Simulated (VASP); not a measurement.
Input:

```xyz
3
Lattice="0.0000 2.4863 2.4863 2.4863 0.0000 2.4863 2.4863 2.4863 0.0000" Properties=species:S:1:pos:R:3 pbc="T T T"
Li     1.2432     1.2432     1.2432
Li     3.7295     3.7295     3.7295
S      0.0000     0.0000     0.0000
```

Level of theory: LDA (Ceperley-Alder, Perdew-Zunger), VASP's LDA PAW potentials (set 64) (plane waves; VASP). Run with 620 eV cut-off, 8×8×8 Γ-centred mesh, Gaussian smearing of 0.050 eV, potentials Li_sv S.

Energy and stress use the plane-wave basis of the starting cell.

Q: The ions, cell shape and volume at an external pressure of 45.0 GPa are relaxed. Predict the relaxed structure.

A: 
```xyz
3
Lattice="0.0000 2.4143 2.4143 2.4143 0.0000 2.4143 2.4143 2.4143 0.0000" Properties=species:S:1:pos:R:3 pbc="T T T"
Li     1.2071     1.2071     1.2071
Li     3.6214     3.6214     3.6214
S      0.0000     0.0000     0.0000
```
Space group Fm-3m (225), at a tolerance of 0.03 Å.

Q: How do energy and volume change from the first to the last step?

A: The energy (σ→0) changes by +200.1 meV/atom and the volume by -8.4 %, in 3 ionic steps.

The compound is Li2S in the antifluorite structure. This run relaxes it under an external pressure of 45 GPa, from a cell already compressed to about 30 GPa, so the changes aren't those from ambient pressure. At 45 GPa antifluorite is no longer the stable phase of Li2S, and a relaxation like this one doesn't find the transition. Symmetry was kept, so distortions that lower it aren't found.
